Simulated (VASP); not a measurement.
# KScO3 (Pm-3m) in VASP: single point with r2SCAN

Aim: the single point of KScO3 with r2SCAN.

Program: VASP 6.6.1. These are calculated values, not measurements. Logs are shortened: lines on timing, memory, paths and dates and some standing lists are left out, and cuts for length are marked.

**1. The cell of the first run**

It takes space group Pm-3m (No. 221, cubic). The conventional cell has a = 4.105 Å, b = 4.105 Å, c = 4.105 Å, α = 90.00°, β = 90.00°, γ = 90.00°. K (site symmetry m-3m) has 12 O at 2.90 Å and 8 Sc at 3.56 Å within 3.8 Å. O (site symmetry 4/mmm) has 2 Sc at 2.05 Å within 2.7 Å. Within 2.7 Å of Sc (site symmetry m-3m) lie 6 O at 2.05 Å.

**2. Single point, r2SCAN**

POSCAR reads:

```
KScO3
1.0
    4.1051900000      0.0000000000      0.0000000000
    0.0000000000      4.1051900000      0.0000000000
    0.0000000000      0.0000000000      4.1051900000
K O Sc
1 3 1
Direct
    0.5000000000      0.5000000000      0.5000000000
    0.5000000000      0.0000000000      0.0000000000
    0.0000000000      0.5000000000      0.0000000000
    0.0000000000      0.0000000000      0.5000000000
    0.0000000000      0.0000000000      0.0000000000
```

INCAR.step1 reads:

```
ALGO     = Normal         # electronic algorithm
EDIFF    = 1E-5           # SCF threshold, eV
ENCUT    = 660            # plane-wave cutoff, eV
GGA      = PE             # functional
GGA_COMPAT= F            
ISMEAR   = -1             # smearing method
LASPH    = T              # aspherical terms in the spheres
LCHARG   = F              # write CHGCAR
LREAL    = F              # projectors in reciprocal space
LWAVE    = T              # write WAVECAR
NBANDS   = 27             # bands
NELM     = 120            # most SCF steps
PREC     = Accurate       # precision mode
SIGMA    = 0.1            # smearing width, eV
```

INCAR.step2 reads:

```
ALGO     = Normal         # electronic algorithm
EDIFF    = 1E-6           # SCF threshold, eV
ENCUT    = 660            # plane-wave cutoff, eV
GGA_COMPAT= F            
ISIF     = 2              # what is computed and relaxed
ISMEAR   = -1             # smearing method
ISTART   = 1            
LASPH    = T              # aspherical terms in the spheres
LCHARG   = T              # write CHGCAR
LELF     = T              # ELF
LMIXTAU  = T            
LREAL    = F              # projectors in reciprocal space
LVHAR    = T            
LWAVE    = F              # write WAVECAR
METAGGA  = R2SCAN         # meta-GGA
NBANDS   = 27             # bands
NELM     = 120            # most SCF steps
PREC     = Accurate       # precision mode
SIGMA    = 0.1            # smearing width, eV
```

KPOINTS reads:

```
k-points
0
Gamma
  5 5 5
```

Potentials or basis: VASP PAW PBE potentials, release 64 (K_sv, O, Sc_sv).

Launch:

```bash
$ cat potpaw_PBE.64/K_sv/POTCAR potpaw_PBE.64/O/POTCAR potpaw_PBE.64/Sc_sv/POTCAR > POTCAR
$ cp INCAR.step1 INCAR
$ mpirun -np 1 vasp_std > vasp.out
$ cp INCAR.step2 INCAR
$ mpirun -np 1 vasp_std > vasp.out
```

OUTCAR:

```text
EDIFF = 1E-6
   ENCUT = 660
   ISIF = 2
   ISMEAR = -1
   ISTART = 1
   LASPH = T
   LREAL = F
   METAGGA = R2SCAN
   NELM = 120
   PREC = Accurate

 ion  position               nearest neighbor table
   1  0.500  0.500  0.500-   5 3.56   5 3.56   5 3.56   5 3.56   5 3.56   5 3.56   5 3.56   5 3.56

   2  0.500  0.000  0.000-   5 2.05   5 2.05
   3  0.000  0.500  0.000-   5 2.05   5 2.05
   4  0.000  0.000  0.500-   5 2.05   5 2.05
   5  0.000  0.000  0.000-   2 2.05   3 2.05   4 2.05   4 2.05   3 2.05   2 2.05   1 3.56   1 3.56
                             1 3.56   1 3.56   1 3.56   1 3.56   1 3.56   1 3.56

  LATTYP: Found a simple cubic cell.
 ALAT       =     4.1051900000

  Lattice vectors:

 A1 = (   4.1051900000,   0.0000000000,   0.0000000000)
 A2 = (   0.0000000000,   4.1051900000,   0.0000000000)
 A3 = (   0.0000000000,   0.0000000000,   4.1051900000)

Analysis of symmetry for initial positions (statically):
=====================================================================
 Subroutine PRICEL returns:
 Original cell was already a primitive cell.

 Routine SETGRP: Setting up the symmetry group for a
 simple cubic supercell.

 Subroutine GETGRP returns: Found 48 space group operations
 (whereof 48 operations were pure point group operations)
 out of a pool of 48 trial point group operations.

The static configuration has the point symmetry O_h .

Analysis of symmetry for dynamics (positions and initial velocities):
=====================================================================
 Subroutine PRICEL returns:
 Original cell was already a primitive cell.

 Routine SETGRP: Setting up the symmetry group for a
 simple cubic supercell.

 Subroutine GETGRP returns: Found 48 space group operations
 (whereof 48 operations were pure point group operations)
 out of a pool of 48 trial point group operations.

The dynamic configuration has the point symmetry O_h .

 Subroutine INISYM returns: Found 48 space group operations
 (whereof 48 operations are pure point group operations),
 and found     1 'primitive' translations

----------------------------------------------------------------------------------------

                                     Primitive cell

  volume of cell :      69.1831

  direct lattice vectors                    reciprocal lattice vectors
     4.105190000  0.000000000  0.000000000     0.243594085  0.000000000  0.000000000
     0.000000000  4.105190000  0.000000000     0.000000000  0.243594085  0.000000000
     0.000000000  0.000000000  4.105190000     0.000000000  0.000000000  0.243594085

  length of vectors
     4.105190000  4.105190000  4.105190000     0.243594085  0.243594085  0.243594085

  position of ions in fractional coordinates (direct lattice)
     0.500000000  0.500000000  0.500000000
     0.500000000  0.000000000  0.000000000
     0.000000000  0.500000000  0.000000000
     0.000000000  0.000000000  0.500000000
     0.000000000  0.000000000  0.000000000

  ion indices of the primitive-cell ions
   primitive index   ion index
                 1           1
                 2           2
                 3           3
                 4           4
                 5           5

----------------------------------------------------------------------------------------

 KPOINTS: k-points

Automatic generation of k-mesh.
 Grid dimensions read from file:
 generate k-points for:    5    5    5

 Generating k-lattice:

  Cartesian coordinates                     Fractional coordinates (reciprocal lattice)
     0.048718817  0.000000000  0.000000000     0.200000000  0.000000000  0.000000000
     0.000000000  0.048718817  0.000000000     0.000000000  0.200000000  0.000000000
     0.000000000  0.000000000  0.048718817     0.000000000  0.000000000  0.200000000

  Length of vectors
     0.048718817  0.048718817  0.048718817

  Shift w.r.t. Gamma in fractional coordinates (k-lattice)
     0.000000000  0.000000000  0.000000000

 Subroutine IBZKPT returns following result:
 ===========================================

 Found     10 irreducible k-points:

 Following reciprocal coordinates:
            Coordinates               Weight
  0.000000  0.000000  0.000000      1.000000
  0.200000  0.000000  0.000000      6.000000
  0.400000  0.000000  0.000000      6.000000
  0.200000  0.200000  0.000000     12.000000
  0.400000  0.200000  0.000000     24.000000
  0.400000  0.400000  0.000000     12.000000
  0.200000  0.200000  0.200000      8.000000
  0.400000  0.200000  0.200000     24.000000
  0.400000  0.400000  0.200000     24.000000
  0.400000  0.400000  0.400000      8.000000
   k-points           NKPTS =     10   k-points in BZ     NKDIM =     10   number of bands    NBANDS=     27
   number of dos      NEDOS =    301   number of ions     NIONS =      5
   total plane-waves  NPLWV =  46656
   dimension x,y,z NGX =    36 NGY =   36 NGZ =   36
   dimension x,y,z NGXF=    72 NGYF=   72 NGZF=   72
   ions per type =               1   3   1
   NGX,Y,Z   is equivalent  to a cutoff of  14.58, 14.58, 14.58 a.u.
   NGXF,Y,Z  is equivalent  to a cutoff of  29.16, 29.16, 29.16 a.u.
 SYSTEM =  unknown system
   PREC   = accura    normal or accurate (medium, high low for compatibility)
   ISTART =      1    job   : 0-new  1-cont  2-samecut
   ICHARG =      0    charge: 1-file 2-atom 10-const
   ISPIN  =      1    spin polarized calculation?
   LNONCOLLINEAR =      F non collinear calculations
   LSORBIT =      F    spin-orbit coupling
   LASPH  =      T    aspherical Exc in radial PAW
   ENCUT  =  660.0 eV  48.51 Ry    6.96 a.u.   8.60  8.60  8.60*2*pi/ulx,y,z
   NELM   =    120;   NELMIN=  2; NELMDL=  0     # of ELM steps
   EDIFF  = 0.1E-05   stopping-criterion for ELM
   LREAL  =      F    real-space projection
   EDIFFG = 0.1E-04   stopping-criterion for IOM
   NSW    =      0    number of steps for IOM
   IBRION =     -1    ionic relax: 0-MD 1-quasi-New 2-CG
   NFREE  =      0    steps in history (QN), initial steepest desc. (CG)
   ISIF   =      2    stress and relaxation
   ISYM   =      2    0-nonsym 1-usesym 2-fastsym
   POTIM  = 0.5000    time-step for ionic-motion
   TEBEG  =    0.0;   TEEND  =   0.0 temperature during run
   PSTRESS=    0.0 pullay stress
   NELECT =      38.0000    total number of electrons
   NUPDOWN=      -1.0000    fix difference up-down
   EMIN   =  10.00;   EMAX   =-10.00  energy-range for DOS
   EFERMI =   0.00;   METHOD = LEGACY
   ISMEAR =    -1;   SIGMA  =   0.10  broadening in eV -4-tet -1-fermi 0-gaus
   EFERMI_NEDOS =   21; number of points for ismear=-14 and -15
   IALGO  =     38    algorithm
   IMIX   =      4    mixing-type and parameters
     AMIX     =   0.40;   BMIX     =  1.00
     AMIX_MAG =   1.60;   BMIX_MAG =  1.00
  volume/ion in A,a.u.               =      13.84        93.37
  Fermi-wavevector in a.u.,A,eV,Ry     =   1.340714  2.533582 24.456658  1.797514
  Thomas-Fermi vector in A             =   2.469005
   LORBIT       =      0    0 simple, 1 ext, 2 COOP (PROOUT), +10 PAW based schemes
   METAGGA = R2SCAN    functional components
   LHFCALC =     F    Hartree Fock is set to
   AEXX    =    0.0000 exact exchange contribution
   IVDW    =     0    specifies the selected vdW correction
   LEPSILON=     F    determine dielectric tensor
   LRPA    =     F    only Hartree local field effects (RPA)
 non-spin polarized calculation
  energy-cutoff  :      660.00
  volume of cell :       69.18
 maximum number of plane-waves:      2674
 NGX is ok and might be reduce to    36
   NGX = 17   NGY = 17   NGZ = 17

 number of electron      37.9999989 magnetization

 Free energy of the ion-electron system (eV)
  ---------------------------------------------------
  ext. energy  EPLUGINS =         0.00000000
  ---------------------------------------------------
  free energy    TOTEN  =       -45.35742858 eV

  energy without entropy =      -45.13931491  energy(sigma->0) =      -45.24837174

 E-fermi :  -0.2604     XC(G=0): -10.6458

 val. band max:       -0.2704993538   @ k =   0.4000   0.2000   0.2000
 cond. band min:      -0.2566460842   @ k =   0.4000   0.0000   0.0000
 fundamental gap:      0.0138532696
 Fermi energy:        -0.2604133378

 k-point     1 :       0.0000    0.0000    0.0000
  band No.  band energies     occupation
      1     -48.0761      2.00000
      2     -28.2166      2.00000
      3     -25.8579      2.00000
      4     -25.8579      2.00000
      5     -25.8579      2.00000
      6     -17.4500      2.00000
[... 19 lines left out ...]
     26       8.0145      0.00000
     27       9.0476      0.00000

 k-point     2 :       0.2000    0.0000    0.0000
  band No.  band energies     occupation
      1     -48.0751      2.00000
      2     -28.2133      2.00000
      3     -25.9273      2.00000
      4     -25.8564      2.00000
      5     -25.8564      2.00000
      6     -17.3759      2.00000
[... 19 lines left out ...]
     26       8.7695      0.00000
     27       9.4493      0.00000

 k-point     3 :       0.4000    0.0000    0.0000
  band No.  band energies     occupation
      1     -48.0734      2.00000
      2     -28.2080      2.00000
      3     -26.0349      2.00000
      4     -25.8539      2.00000
      5     -25.8539      2.00000
      6     -17.3401      2.00000
[... 19 lines left out ...]
     26       9.6928      0.00000
     27      10.1603      0.00000

 k-point     4 :       0.2000    0.2000    0.0000
  band No.  band energies     occupation
      1     -48.0740      2.00000
      2     -28.2093      2.00000
      3     -25.9274      2.00000
      4     -25.9256      2.00000
      5     -25.8549      2.00000
      6     -17.2703      2.00000
[... 19 lines left out ...]
     26       9.1338      0.00000
     27       9.8305      0.00000
[... 96 lines left out ...]
      4     -25.9244      2.00000
      5     -25.9231      2.00000
      6     -17.0061      2.00000
[... 19 lines left out ...]
     26      10.3286      0.00000
     27      10.8231      0.00000

 k-point     9 :       0.4000    0.4000    0.2000
  band No.  band energies     occupation
      1     -48.0698      2.00000
      2     -28.1912      2.00000
      3     -26.0344      2.00000
      4     -26.0341      2.00000
      5     -25.9212      2.00000
      6     -16.8331      2.00000
[... 19 lines left out ...]
     26      10.8754      0.00000
     27      10.9814      0.00000

 k-point    10 :       0.4000    0.4000    0.4000
  band No.  band energies     occupation
      1     -48.0681      2.00000
      2     -28.1853      2.00000
      3     -26.0320      2.00000
      4     -26.0313      2.00000
      5     -26.0313      2.00000
      6     -16.4420      2.00000
[... 19 lines left out ...]
     26      10.4133      0.00000
     27      11.0360      0.00000

------------------------ aborting loop because EDIFF is reached ----------------------------------------

  FORCE on cell =-STRESS in cart. coord.  units (eV):
  Direction    XX          YY          ZZ          XY          YZ          ZX
  --------------------------------------------------------------------------------------
  -------------------------------------------------------------------------------------
  Total        1.9977995      1.9977995      1.9977995      0.0000000      0.0000000      0.0000000
  in kB       46.2660796     46.2660796     46.2660796      0.0000000      0.0000000      0.0000000
  external PRESSURE =      46.2660796 kB  Pullay stress =       0.0000000 kB

 VOLUME and BASIS-vectors are now :
 -----------------------------------------------------------------------------
  energy-cutoff  :      660.00
  volume of cell :       69.18
      direct lattice vectors                 reciprocal lattice vectors
     4.105190000  0.000000000  0.000000000     0.243594085  0.000000000  0.000000000
     0.000000000  4.105190000  0.000000000     0.000000000  0.243594085  0.000000000
     0.000000000  0.000000000  4.105190000     0.000000000  0.000000000  0.243594085

 POSITION                                       TOTAL-FORCE (eV/Angst)
 -----------------------------------------------------------------------------------
      2.05260      2.05260      2.05260         0.000000      0.000000      0.000000
      2.05260      0.00000      0.00000         0.000000      0.000000      0.000000
      0.00000      2.05260      0.00000         0.000000      0.000000      0.000000
      0.00000      0.00000      2.05260         0.000000      0.000000      0.000000
      0.00000      0.00000      0.00000         0.000000      0.000000      0.000000
 -----------------------------------------------------------------------------------
    total drift:                                0.000000      0.000000     -0.000000

  FREE ENERGIE OF THE ION-ELECTRON SYSTEM (eV)
  ---------------------------------------------------
  free  energy   TOTEN  =       -45.3574285776 eV

  energy  without entropy=      -45.1393149092  energy(sigma->0) =      -45.24837174
```

Wall time 2.3 min (1 thread of Intel Xeon 8481C, shared host); peak memory 0.23 GiB.

Results:

```yaml
Free_energy: -45.3574 eV
Pressure: 4.6 GPa
Band_gap_on_the_k_mesh: zero (bands 19 and 20 overlap by 0.42 eV)
```

Caveat: the cell stands under pressure; the PAW data sets were made with another functional, which shifts forces and pressure a little.
